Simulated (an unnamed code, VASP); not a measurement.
# Cross-check of In7As7H16 (InAs wire along [100], 14 atoms a period, H-terminated) between VASP and the unnamed code

Wanted: the spread between two codes on one cell, functional and k mesh. Of the first pair: The structure shown is the start of the unnamed-code relaxation below; VASP solves that cell, so the two are compared at the walk's first step.

Main program and level: unnamed code; plane waves, with VASP 6.6.1 beside it; PBE.

**1. Starting point**

The cell holds 30 atoms: 7 In, 16 H and 7 As. Its edges and angles: a = 16.460 Å, b = 16.460 Å, c = 6.195 Å, α = 90.0°, β = 90.0°, γ = 90.0°. Vacuum lies along a and b. The structure's axis is c.

**2. The unnamed code: relaxation, PBE**

The unnamed code runs on its default PAW (the set named soft_2) files.

The two programs are compared at the cell with which this relaxation starts, whose forces are those of its first step.

Input file input.yaml:

```yaml
crystal:
  lattice:
    - [16.46, 0.0, 0.0]
    - [0.0, 16.46, 0.0]
    - [0.0, 0.0, 6.1953362731]
  atoms:
    - { symbol: In, position: [0.258786242, 0.665887139, 0.922683695] }
    - { symbol: In, position: [0.450864336, 0.45846873, 0.005599332] }
    - { symbol: In, position: [0.644894958, 0.65222836, 0.052495147] }
    - { symbol: H, position: [0.321015943, 0.319057771, 0.129677603] }
    - { symbol: H, position: [0.418443022, 0.785797528, 0.168389291] }
    - { symbol: H, position: [0.177826535, 0.625840667, 0.061716477] }
    - { symbol: H, position: [0.706198419, 0.721001757, 0.186599544] }
    - { symbol: As, position: [0.37204609, 0.368168482, 0.285538491] }
    - { symbol: As, position: [0.3588014, 0.721899983, 0.247208621] }
    - { symbol: As, position: [0.550665828, 0.548383318, 0.255542549] }
    - { symbol: H, position: [0.200315861, 0.508114141, 0.365582004] }
    - { symbol: H, position: [0.544037264, 0.224260953, 0.305555245] }
    - { symbol: H, position: [0.718679214, 0.400218602, 0.354101008] }
    - { symbol: H, position: [0.313823508, 0.77778198, 0.398761573] }
    - { symbol: In, position: [0.25780147, 0.444624307, 0.525629425] }
    - { symbol: In, position: [0.466125411, 0.254412778, 0.473965721] }
    - { symbol: In, position: [0.447786003, 0.62734078, 0.504981836] }
    - { symbol: In, position: [0.642158666, 0.449486675, 0.493995852] }
    - { symbol: H, position: [0.603894199, 0.772570207, 0.613086448] }
    - { symbol: H, position: [0.785338154, 0.601691594, 0.663357612] }
    - { symbol: H, position: [0.224197753, 0.371883174, 0.704467138] }
    - { symbol: H, position: [0.405106748, 0.193574049, 0.631507321] }
    - { symbol: As, position: [0.353354914, 0.547099791, 0.761892222] }
    - { symbol: As, position: [0.538353806, 0.368314718, 0.732862121] }
    - { symbol: As, position: [0.548593019, 0.721001347, 0.75178178] }
    - { symbol: As, position: [0.719197177, 0.552765768, 0.773473555] }
    - { symbol: H, position: [0.259867164, 0.747105572, 0.746479955] }
    - { symbol: H, position: [0.502727691, 0.791816224, 0.849904733] }
    - { symbol: H, position: [0.597126977, 0.322960159, 0.877487167] }
    - { symbol: H, position: [0.776761006, 0.50134814, 0.905676534] }
kpoints:
  mp_grid: { grid: [1, 1, 10] }
  band_path: { path: ["Γ", Z], npoints: 90 }
scf:
  occupations: { method: fermi_dirac, width: 0.05 }
hamiltonian:
  xc: pbe
relax:
  max_steps: 40
  f_tol: 0.02
output:
  stress: true
```

Launch:

```sh
$ dft run input.yaml --threads 4 --pin off --max-ram 16384MiB --backend cpu --events-out ev --progress --plain --runs-dir out
```

Numbers of over 12 decimals in the logs are rounded to 6 here.

The program printed:

```text
Warning: output.stress: scf.convergence.dr2_threshold = 1e-7 eV (the SCF's general default) is looser than the 3e-9 eV advised for a printed stress (1e-10 eV for each atom of the cell: 30). What an SCF threshold leaves in a stress goes as its square root, and in the free energy as the threshold itself, and one threshold admits the most on a small cell: [figures from the program's tests cut] Every solve of this run an [...]
Engine: dft, aarch64-unknown-linux-gnu
Pseudopotentials: kind: paw
Pseudopotential: In, paw, valence charge 13, recommended cutoff 420 eV (normal), In.paw
Pseudopotential: H, paw, valence charge 1, recommended cutoff 420 eV (normal), H.paw
Pseudopotential: As, paw, valence charge 15, recommended cutoff 420 eV (normal), As.paw
Functional definition: PBE
  parameter kappa = 0.804
  parameter beta = 0.066725
  exchange = pbe_x(kappa = kappa, mu = beta*pi^2/3)
  correlation = pbe_c(beta = beta)
Crystal: 30 atoms, lattice volume = 1678.512 Å³
Basis set: ecut = 420 eV, 32893 PW (Γ), exchange–correlation on 240×240×90 points (8 copies of the dense FFT grid, shifted against one another)
Bands: 136, of which v1, the nominal top of the filled ones, is band 106 counted from 1 (105 counted from 0)
Symmetry: 1 space group operations
Space group: P1 (ITA 1), of the structure as read, at distance tolerance 1.2e-4 Å
k-points: 6 of 10 (time reversal used)
Non-local potential: In, projectors of the file, l = 0: 2, l = 1: 2, l = 2: 2, l = 3: 2
Non-local potential: H, projectors of the file, l = 0: 2, l = 1: 1
Non-local potential: As, projectors of the file, l = 0: 2, l = 1: 2, l = 2: 3, l = 3: 1
PAW form: soft (Blöchl's): semilocal exchange-correlation on the pseudo side does not see the compensation charge
PAW one-centre angular grid: In, 590 points (default); XC on 64 Gauss nodes
PAW one-centre angular grid: H, 110 points (default); XC on 64 Gauss nodes
PAW one-centre angular grid: As, 590 points (default); XC on 64 Gauss nodes
Initial density: superposition of atomic densities (neutral atoms: chi_scale 0, normalization atom), corrected by the library's trained network
Initial wavefunctions: pseudopotential atomic-orbital guess
Functional: x = pbe(κ = 0.804, μ = 0.219515), c = pbe(β = 0.066725)
SCF iter   1: F=—  HF=-73428.575954 eV  |F-HF|=—  |Δ(HF+E_count)|=         —  Δρ=1.79e-3  dr2=2.90e-1  ethr=1.77e-3  ⟨swp⟩=6.8  Hψ=3627  notcnv=0  defer=52
preconditioner: auto → Resta (q_TF=auto, 1.933 Å⁻¹)  ε∞=1.7  [insulator: Δε(μ)=2.692 eV  Ē_g=13.369 eV  σ=0.050 eV  W_gap=1.00  n_scr=202 (ndim 8)  ℏωp=10.8 eV  f_vac=0.640  D(μ)=0.00/eV (n_scr^D=0)  ε∞_Penn≈1.7  vacuum switching on, ρ_ref=1.3e-2 e/Å³]
SCF iter   2: F=—  HF=-73428.521747 eV  |F-HF|=—  |Δ(HF+E_count)|=   5.42e-2  Δρ=9.34e-4  dr2=5.71e-2  ethr=1.37e-4  ⟨swp⟩=3.0  Hψ=1128  notcnv=0  defer=141
SCF iter   3: F=—  HF=-73428.515321 eV  |F-HF|=—  |Δ(HF+E_count)|=   6.43e-3  Δρ=4.23e-4  dr2=5.66e-3  ethr=2.69e-5  ⟨swp⟩=2.0  Hψ=880  notcnv=0  defer=141
SCF iter   4: F=—  HF=-73428.517629 eV  |F-HF|=—  |Δ(HF+E_count)|=   2.31e-3  Δρ=1.63e-4  dr2=7.84e-4  ethr=2.67e-6  ⟨swp⟩=2.0  Hψ=976  notcnv=0  defer=141
SCF iter   5: F=—  HF=-73428.518272 eV  |F-HF|=—  |Δ(HF+E_count)|=   6.42e-4  Δρ=5.30e-5  dr2=1.06e-4  ethr=3.70e-7  ⟨swp⟩=2.0  Hψ=1221  notcnv=0  defer=141
SCF iter   6: F=—  HF=-73428.518300 eV  |F-HF|=—  |Δ(HF+E_count)|=   2.79e-5  Δρ=2.01e-5  dr2=1.42e-5  ethr=5.00e-8  ⟨swp⟩=2.0  Hψ=1221  notcnv=0  defer=141
SCF iter   7: F=-73428.518304 eV  HF=-73428.518304 eV  |F-HF|=8.83e-7  |Δ(HF+E_count)|=   4.02e-6  Δρ=7.68e-6  dr2=1.56e-6  ethr=4.72e-9  ⟨swp⟩=4.0  Hψ=2268  notcnv=0
SCF 1 converged in 7 iterations: F = -73428.518304 eV  dr2 = 1.56e-6
  greatest PAW one-centre occupation: 0.999 electrons in one spin orbital (limit 2), on the As atom at site 8 (counted from 0), in its partial waves of l = 2
relax step   1: F+E_penalty+E_count = -73428.51830445 eV  Δ(F+E_penalty+E_count) = +0.000e0 eV  max|allowed force component| = 1.629e-1 eV/Å  Δτ_max = 0.0000 Å  (7 SCF iters, dr2 threshold 1.00e-5 eV, accepted)
[...]
atom  24  As     0.01316300    -0.00156810    -0.01313422
  atom  25  As     0.00051712    -0.01623543    -0.00410292
  atom  26  As    -0.01803811     0.00421930     0.00696004
  atom  27  H     -0.00585435    -0.00770030     0.00499250
  atom  28  H      0.00581161     0.00508027     0.00494833
  atom  29  H      0.00793107     0.00150807     0.01526929
  atom  30  H     -0.00167892    -0.00356128     0.00502621
  max |Σ_I F_I| component: 6.39e-5 eV/Å
--- Stress (GPa, compression-positive) ---
       -0.007425       0.000793       0.003866
        0.000793      -0.010722      -0.002851
        0.003866      -0.002851       0.103990
  P = ⅓ Tr σ = 0.0286 GPa (0.286 kbar)
--- Band table (eV; the first three rows and the last of 6) ---
  k-point 0: bands = [... 102 lower, -2.9153, -2.7388, -2.6305, -2.5580, 0.0161, 0.4523, 0.7413, 0.9288, ... 26 higher]
  k-point 1: bands = [... 102 lower, -2.9310, -2.7464, -2.6363, -2.5684, 0.0282, 0.4571, 0.6991, 0.9099, ... 26 higher]
  k-point 2: bands = [... 102 lower, -2.9659, -2.7684, -2.6537, -2.5997, 0.0645, 0.3825, 0.6245, 0.8922, ... 26 higher]
  k-point 5: bands = [... 102 lower, -2.9935, -2.8642, -2.7945, -2.7146, 0.1887, 0.2257, 0.4245, 0.5557, ... 26 higher]
--- Relaxed structure (4 steps of the walk, 4 accepted, 0 SCFs on fresh bases) ---
  F+E_penalty+E_count = -73428.55378206 eV   max|allowed force component| = 1.920e-2 eV/Å
  atoms:
    - { symbol: In, position: [0.256586, 0.666231, 0.923156] }
    - { symbol: In, position: [0.450723, 0.458073, 0.00555827] }
    - { symbol: In, position: [0.646363, 0.652790, 0.054655] }
    - { symbol: H, position: [0.321717, 0.318095, 0.123787] }
    - { symbol: H, position: [0.417240, 0.787933, 0.162884] }
    - { symbol: H, position: [0.175742, 0.626845, 0.066597] }
    - { symbol: H, position: [0.706938, 0.720856, 0.196165] }
    - { symbol: As, position: [0.371599, 0.366500, 0.286644] }
    - { symbol: As, position: [0.358193, 0.724216, 0.247092] }
    - { symbol: As, position: [0.550933, 0.548717, 0.255975] }
    - { symbol: H, position: [0.199236, 0.506868, 0.358266] }
    - { symbol: H, position: [0.543000, 0.222273, 0.298713] }
    - { symbol: H, position: [0.719589, 0.400400, 0.346033] }
    - { symbol: H, position: [0.314416, 0.779927, 0.404333] }
    - { symbol: In, position: [0.256289, 0.444166, 0.524770] }
    - { symbol: In, position: [0.466094, 0.251954, 0.474264] }
    - { symbol: In, position: [0.447337, 0.628335, 0.505825] }
    - { symbol: In, position: [0.643383, 0.448816, 0.492133] }
    - { symbol: H, position: [0.603683, 0.773849, 0.607117] }
    - { symbol: H, position: [0.787820, 0.600577, 0.658538] }
    - { symbol: H, position: [0.222369, 0.372676, 0.710415] }
    - { symbol: H, position: [0.405917, 0.191135, 0.637355] }
    - { symbol: As, position: [0.351974, 0.547334, 0.763057] }
    - { symbol: As, position: [0.539077, 0.367011, 0.732664] }
    - { symbol: As, position: [0.549397, 0.722637, 0.752028] }
    - { symbol: As, position: [0.721605, 0.552626, 0.773363] }
    - { symbol: H, position: [0.257384, 0.745990, 0.738787] }
    - { symbol: H, position: [0.504364, 0.793572, 0.853991] }
    - { symbol: H, position: [0.596823, 0.322484, 0.884551] }
    - { symbol: H, position: [0.778995, 0.502220, 0.911283] }
```

Wall time 12 min (4 threads of Arm Neoverse V1, shared host); peak memory 11 GiB.

(Part 1 of 3 ends here.)

[Lines on the potential files, build, host, timing and source positions are cut from VASP's logs without a mark.]

[Logs are printed without paths, hosts, clocks, repeated set-up lines and the standing remarks that a program may print on its own settings, such as how far it seeks lower states.]

[Hosts, paths, dates, database ids (printed as entryN), source tags and the programs' standing remarks are cut or masked in the printed files.]

[VASP runs that did not converge can be left out without a line of their own.]
